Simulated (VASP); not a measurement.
# CaIn2Au: interstitial O from one void to a neighbouring one, part 3 of 4

How hard is this move in CaIn2Au: interstitial O from one void to a neighbouring one? Both ends are relaxed first, then a band of images between them. The start is a cell from a database of measured crystal structures.

VASP 6.6.1, plane waves and PAW; the level of theory is named at each step.

So far. Step 2 (Relax the host): The run ended after 9 ionic steps, 0.016 eV below its first step, once forces and stress met EDIFFG = -0.02. Step 3 (Relax the start): The run ended after 18 ionic steps, 0.347 eV below its first step, once the forces on the free atoms met EDIFFG = -0.05.

### 4. Relax the end

Level of this step: PBEsol; plane waves and PAW (Au, In, Ca_pv, O) (VASP).

The end state is relaxed in the same way, so that both ends share their errors.

File INCAR:

```
SYSTEM = Ca4In8Au4O
PREC = Normal
ENCUT = 400
EDIFF = 1E-05
NELM = 120
ISMEAR = 1
SIGMA = 0.15
LREAL = Auto
ALGO = Fast
GGA = PS
NBANDS = 70
LASPH = .TRUE.
LORBIT = 11
LWAVE = .FALSE.
LCHARG = .FALSE.
KPAR = 3
IBRION = 2
NSW = 60
ISIF = 2
EDIFFG = -0.05
POTIM = 0.4
MAXMIX = 40
ISYM = 0
```

File POSCAR:

```
Ca4In8Au4O
1.0
    2.2469605198     -5.3942296866      0.0000000000
    4.4939210396     10.7884593732      0.0000000000
    0.0000000000      0.0000000000      7.6586215528
Au In Ca O
4 8 4 1
Direct
    0.7806470884      0.1060349578      0.2486905215
    0.7915445282      0.6081404020      0.2523880726
    0.2165807327      0.3916203421      0.7491802716
    0.2140901229      0.8931957184      0.7474350786
    0.6300759108      0.1800337291      0.9485308804
    0.6350143080      0.6835409535      0.9454440645
    0.3634876298      0.3193883284      0.4489727949
    0.3596227480      0.8165801310      0.4504116266
    0.3692528381      0.3193606696      0.0463805592
    0.3649626700      0.8170290669      0.0522749413
    0.6392592991      0.1812321051      0.5471291409
    0.6380473166      0.6849096064      0.5485782782
    0.0723124008      0.4638391320      0.2512232079
    0.0765672836      0.9656160360      0.2497523619
    0.9237477500      0.0369741329      0.7441220381
    0.9261786565      0.5362935922      0.7462777924
   -0.0806447947      0.5279146810      0.4605855527
```

File KPOINTS:

```
Automatic mesh
0
Gamma
4 2 3
0 0 0
```

Potentials, in the order of the species: Au, In, Ca_pv and O (PBE family, release 64).

Run with:

```
mpirun -np 3 vasp_std
```

Log:

```text
[banner, memory and clock lines left out]
running    3 mpi-ranks, on    1 nodes
 distrk:  each k-point on    1 cores,    3 groups
 distr:  one band on    1 cores,    1 groups

 POSCAR found type information on POSCAR AuInCaO
 POSCAR found :  4 types and      17 ions
 [... a notice as in an earlier step ...]

 LDA part: xc-table for (Slater+PW92), standard interpolation
 [... a notice as in an earlier step ...]

 POSCAR, INCAR and KPOINTS ok, starting setup
 FFT: planning ... GRIDC
 FFT: planning ... GRID_SOFT
 FFT: planning ... GRID
 WAVECAR not read
 entering main loop
       N       E                     dE             d eps       ncg     rms          rms(c)
DAV:   1     0.119103637988E+04    0.11910E+04   -0.29681E+04  2368   0.159E+03
DAV:   2     0.255741817080E+03   -0.93529E+03   -0.88697E+03  1968   0.509E+02
DAV:   3    -0.286513111913E+02   -0.28439E+03   -0.26553E+03  2632   0.186E+02
DAV:   4    -0.699630156854E+02   -0.41312E+02   -0.40142E+02  3224   0.774E+01
DAV:   5    -0.715176849317E+02   -0.15547E+01   -0.15355E+01  3144   0.163E+01    0.202E+01
RMM:   6    -0.653400166711E+02    0.61777E+01   -0.45190E+01  2903   0.206E+01    0.123E+01
RMM:   7    -0.646111053916E+02    0.72891E+00   -0.28873E+00  2732   0.707E+00    0.698E+00
RMM:   8    -0.644156787294E+02    0.19543E+00   -0.15206E+00  3089   0.419E+00    0.190E+00
RMM:   9    -0.643880461445E+02    0.27633E-01   -0.29672E-01  2982   0.175E+00    0.801E-01
RMM:  10    -0.643847787218E+02    0.32674E-02   -0.71380E-02  3227   0.843E-01    0.610E-01
RMM:  11    -0.643851311566E+02   -0.35243E-03   -0.14943E-02  2854   0.448E-01    0.234E-01
RMM:  12    -0.643847756502E+02    0.35551E-03   -0.71902E-03  3207   0.261E-01    0.662E-02
RMM:  13    -0.643848635244E+02   -0.87874E-04   -0.21262E-03  3105   0.142E-01    0.594E-02
RMM:  14    -0.643848661261E+02   -0.26017E-05   -0.47684E-04  2983   0.710E-02    0.131E-02
RMM:  15    -0.643848746804E+02   -0.85542E-05   -0.17564E-04  2709   0.378E-02    0.702E-03
RMM:  16    -0.643848771607E+02   -0.24804E-05   -0.48030E-05  2054   0.255E-02
   1 F= -.64384877E+02 E0= -.64385298E+02  d E =-.643849E+02
 curvature:   0.00 expect dE= 0.000E+00 dE for cont linesearch  0.000E+00
 trial: gam= 0.00000 g(F)=  0.266E+00 g(S)=  0.000E+00 ort = 0.000E+00 (trialstep = 0.100E+01)
 search vector abs. value=  0.266E+00
 bond charge predicted
       N       E                     dE             d eps       ncg     rms          rms(c)
DAV:   1    -0.644289306296E+02   -0.44056E-01   -0.53421E+01  2528   0.224E+01    0.167E+00
RMM:   2    -0.645649796904E+02   -0.13605E+00   -0.13894E+00  2965   0.558E+00    0.908E-01
RMM:   3    -0.645835575768E+02   -0.18578E-01   -0.29249E-01  3236   0.223E+00    0.654E-01
RMM:   4    -0.645811209368E+02    0.24366E-02   -0.49369E-02  3124   0.861E-01    0.360E-01
RMM:   5    -0.645803082823E+02    0.81265E-03   -0.12491E-02  3080   0.453E-01    0.659E-02
RMM:   6    -0.645804309757E+02   -0.12269E-03   -0.19686E-03  2918   0.177E-01    0.408E-02
RMM:   7    -0.645804581225E+02   -0.27147E-04   -0.50630E-04  3037   0.840E-02    0.241E-02
WARNING in EDDRMM: call to ZHEGV failed, returncode =   8  4     37
RMM:   8    -0.645804651651E+02   -0.70426E-05   -0.13632E-04  2571   0.409E-02    0.884E-03
RMM:   9    -0.645804660577E+02   -0.89258E-06   -0.36590E-05  1889   0.271E-02
   2 F= -.64580466E+02 E0= -.64582234E+02  d E =-.195589E+00
[...]
WARNING in EDDRMM: call to ZHEGV failed, returncode =   6  3     22
[... from here on, the cycles between the ionic steps are left out ...]
   3 F= -.64660083E+02 E0= -.64663485E+02  d E =-.275206E+00
[...]
WARNING in EDDRMM: call to ZHEGV failed, returncode =   6  3     32
WARNING in EDDRMM: call to ZHEGV failed, returncode =   8  4     30
   4 F= -.64661596E+02 E0= -.64664891E+02  d E =-.276719E+00
   5 F= -.64689688E+02 E0= -.64693349E+02  d E =-.280920E-01
   6 F= -.64706175E+02 E0= -.64710256E+02  d E =-.445790E-01
[...]
WARNING in EDDRMM: call to ZHEGV failed, returncode =   6  3     45
   7 F= -.64721907E+02 E0= -.64726193E+02  d E =-.157317E-01
   8 F= -.64726606E+02 E0= -.64731000E+02  d E =-.204315E-01
[...]
WARNING in EDDRMM: call to ZHEGV failed, returncode =   8  4     46
   9 F= -.64726806E+02 E0= -.64731214E+02  d E =-.206314E-01
[...]
WARNING in EDDRMM: call to ZHEGV failed, returncode =   8  4     33
  10 F= -.64736014E+02 E0= -.64740434E+02  d E =-.920795E-02
[...]
WARNING in EDDRMM: call to ZHEGV failed, returncode =   6  3     52
[...]
WARNING in EDDRMM: call to ZHEGV failed, returncode =   6  3     41
WARNING in EDDRMM: call to ZHEGV failed, returncode =   6  3     34
  11 F= -.64739729E+02 E0= -.64744081E+02  d E =-.129232E-01
  12 F= -.64739863E+02 E0= -.64744201E+02  d E =-.130565E-01
  13 F= -.64744039E+02 E0= -.64748269E+02  d E =-.417669E-02
[...]
WARNING in EDDRMM: call to ZHEGV failed, returncode =   6  3     29
  14 F= -.64746612E+02 E0= -.64750630E+02  d E =-.674932E-02
  15 F= -.64750139E+02 E0= -.64753970E+02  d E =-.352687E-02
  16 F= -.64751285E+02 E0= -.64754970E+02  d E =-.467262E-02
[...]
WARNING in EDDRMM: call to ZHEGV failed, returncode =   8  4     46
  17 F= -.64751422E+02 E0= -.64755041E+02  d E =-.480948E-02
  18 F= -.64753616E+02 E0= -.64756981E+02  d E =-.219420E-02
  19 F= -.64753623E+02 E0= -.64756974E+02  d E =-.220192E-02
 curvature:  -5.42 expect dE=-0.491E-02 dE for cont linesearch -0.626E-05
 trial: gam= 0.81187 g(F)=  0.907E-03 g(S)=  0.000E+00 ort =-0.592E-04 (trialstep = 0.372E+01)
 search vector abs. value=  0.281E-02
 bond charge predicted
       N       E                     dE             d eps       ncg     rms          rms(c)
DAV:   1    -0.647322431669E+02    0.21381E-01   -0.44051E+00  2368   0.941E+00    0.410E-01
RMM:   2    -0.647518799829E+02   -0.19637E-01   -0.20243E-01  2948   0.204E+00    0.178E-01
RMM:   3    -0.647556677646E+02   -0.37878E-02   -0.43523E-02  3199   0.907E-01    0.279E-01
RMM:   4    -0.647559830881E+02   -0.31532E-03   -0.66794E-03  3195   0.315E-01    0.239E-01
RMM:   5    -0.647558534469E+02    0.12964E-03   -0.10820E-03  3173   0.126E-01    0.177E-01
RMM:   6    -0.647557128826E+02    0.14056E-03   -0.31317E-04  3045   0.691E-02    0.976E-02
RMM:   7    -0.647556609322E+02    0.51950E-04   -0.17998E-04  3039   0.522E-02    0.245E-02
RMM:   8    -0.647556574700E+02    0.34622E-05   -0.61853E-05  2031   0.291E-02
  20 F= -.64755657E+02 E0= -.64758830E+02  d E =-.203399E-02
 trial-energy change:   -0.002034  1 .order   -0.001837   -0.003191   -0.000483
 step:   4.1619(harm=  4.3793)  dis= 0.01196  next Energy=   -64.755687 (dE=-0.206E-02)
 reached required accuracy - stopping structural energy minimisation
```

Elapsed: 20 min, on 3 MPI ranks of Intel Xeon Platinum 8259CL at 2.50GHz (Skylake/Cascade Lake), shared host; peak memory 1.2 GiB; 60 min of CPU time.

OUTCAR, selected parts (step 4):

```text
 Found     14 irreducible k-points:

   NELECT =     106.0000    total number of electrons

 E-fermi :   5.9212

 k-point     1 :       0.0000    0.0000    0.0000
  band No.  band energies     occupation
    ...
     50       5.0430      2.00000
     51       5.2094      2.00000
     52       5.4441      2.00007
     53       5.6316      2.01986
     54       5.9210      1.00179
     55       6.5020     -0.00000
     56       6.7219     -0.00000
     57       6.9436     -0.00000
     58       7.1247     -0.00000
     59       7.2557     -0.00000
    ...

 k-point     2 :       0.2500    0.0000    0.0000
  band No.  band energies     occupation
    ...
     49       4.5651      2.00000
     50       4.8243      2.00000
     51       5.1281      2.00000
     52       5.3776      2.00000
     53       5.8128      1.93494
     54       6.1246     -0.06648
     55       6.2474     -0.00873
     56       7.0278     -0.00000
     57       7.1699     -0.00000
     58       7.5245     -0.00000
    ...

  Total        2.0494344      1.3287068      2.6858885     -0.2572763     -2.1102019     -0.3079021
  in kB        8.8431937      5.7332946     11.5894571     -1.1101326     -9.1054016     -1.3285801
  external PRESSURE =       8.7219818 kB  Pullay stress =       0.0000000 kB

 POSITION                                       TOTAL-FORCE (eV/Angst)
 -----------------------------------------------------------------------------------
      2.26578     -3.04355      1.90430        -0.003070     -0.003616     -0.001991
      4.48192      2.48347      1.74358        -0.014428     -0.014232      0.009808
      2.24448      3.03766      5.71792         0.001887     -0.005036      0.026163
      4.48508      8.45594      5.78015         0.024716     -0.001285     -0.018281
      2.26865     -1.44672      7.22747         0.007013     -0.011910      0.001891
      4.47770      4.04315      7.13990        -0.006680      0.004303      0.001331
      2.31282      1.45459      3.45194         0.007423      0.017498     -0.012075
      4.43922      6.83472      3.46693        -0.008476     -0.003446     -0.017541
      2.22183      1.46485      0.39097        -0.007064     -0.004777      0.008968
      4.51146      6.88149      0.42256         0.017490     -0.015613     -0.008033
      2.16894     -1.47110      4.20472         0.002480      0.020881      0.033749
      4.55075      3.91392      4.15994        -0.023214      0.027183     -0.021360
      2.22937      4.65120      1.92425         0.011905     -0.011206     -0.021290
      4.51651     10.03533      1.88720        -0.006923     -0.002874      0.029088
      2.24647     -4.59945      5.69669        -0.007696      0.013705     -0.009329
      4.48022      0.78446      5.80466         0.011025     -0.004267     -0.043650
      4.48416      0.44343      3.69549        -0.006387     -0.005308      0.042552
 -----------------------------------------------------------------------------------
    total drift:                               -0.009735     -0.019410     -0.029358

  FREE ENERGIE OF THE ION-ELECTRON SYSTEM (eV)
  ---------------------------------------------------
  free  energy   TOTEN  =       -64.7556574700 eV

  energy  without entropy=      -64.7651763040  energy(sigma->0) =      -64.75883041

 total charge
# of ion       s       p       d       tot
------------------------------------------
    1        0.684   0.409   8.650   9.743
    2        0.685   0.390   8.668   9.743
    3        0.680   0.422   8.642   9.744
    4        0.679   0.443   8.635   9.757
    5        1.256   1.371   0.148   2.775
    6        1.257   1.404   0.157   2.818
    7        1.231   1.302   0.185   2.718
    8        1.232   1.287   0.174   2.693
    9        1.259   1.391   0.144   2.795
   10        1.259   1.389   0.152   2.800
   11        1.268   1.337   0.145   2.749
   12        1.265   1.330   0.146   2.742
   13        0.241   6.204   0.629   7.074
   14        0.216   6.160   0.478   6.854
   15        0.217   6.163   0.476   6.856
   16        0.245   6.212   0.637   7.093
   17        1.609   3.380   0.000   4.989
--------------------------------------------------
tot         15.284  40.595  38.066  93.945

[... 6 parts as in an earlier step ...]

[... 6 further parts left out ...]
```

Step by step:

```tsv
step	energy less that of the first step (eV)	largest force (eV/Å)
1	0.0000	2.0035
2	-0.1956	0.9834
3	-0.2752	0.5851
4	-0.2767	0.5108
5	-0.3048	0.3463
6	-0.3213	0.3752
7	-0.3370	0.1403
8	-0.3417	0.1684
9	-0.3419	0.1907
10	-0.3511	0.1007
11	-0.3549	0.1006
12	-0.3550	0.1066
13	-0.3592	0.0819
14	-0.3617	0.0879
15	-0.3653	0.0551
16	-0.3664	0.0713
17	-0.3665	0.0823
18	-0.3687	0.0873
19	-0.3687	0.0923
20	-0.3708	0.0452
```

The atoms that moved most (Å):

```tsv
atom	dx	dy	dz	length
O17	0.046	-0.293	0.168	0.341
Au2	-0.030	0.192	-0.189	0.272
In6	-0.021	0.094	-0.101	0.140
Ca16	-0.011	-0.005	0.089	0.090
In11	-0.082	0.022	0.014	0.086
In7	0.061	-0.030	0.013	0.069
In12	0.039	-0.033	-0.041	0.066
Au4	-0.010	-0.025	0.056	0.062
```

Final coordinates:

```
Au In Ca O
1.0
     2.24696   -5.39423    0.00000
     4.49392   10.78846    0.00000
     0.00000    0.00000    7.65862
Au In Ca O
4 8 4 1
Cartesian
  2.2658 -3.0436 1.9043
  4.4819 2.4835 1.7436
  2.2445 3.0377 5.7179
  4.4851 8.4559 5.7801
  2.2686 -1.4467 7.2275
  4.4777 4.0431 7.1399
  2.3128 1.4546 3.4519
  4.4392 6.8347 3.4669
  2.2218 1.4649 0.3910
  4.5115 6.8815 0.4226
  2.1689 -1.4711 4.2047
  4.5508 3.9139 4.1599
  2.2294 4.6512 1.9242
  4.5165 10.0353 1.8872
  2.2465 -4.5994 5.6967
  4.4802 0.7845 5.8047
  2.2372 5.8377 3.6955
```

Numbers from this step:

```yaml
electronic_cycles: 156
free_energy_toten: -64.7557 eV
energy_at_zero_smearing: -64.7588 eV
fermi_energy: 5.921 eV
```

The run ended after 20 ionic steps, 0.371 eV below its first step, once the forces on the free atoms met EDIFFG = -0.05.

(Part 3 of 4 ends here.)

[Lines on the potential files, build, host, timing and source positions are cut from VASP's logs without a mark.]

[Logs are printed without paths, hosts, clocks, repeated set-up lines and the standing remarks that a program may print on its own settings, such as how far it seeks lower states.]

[Hosts, paths, dates, database ids (printed as entryN), source tags and the programs' standing remarks are cut or masked in the printed files.]

[Runs that stopped without an error message from VASP are left out.]
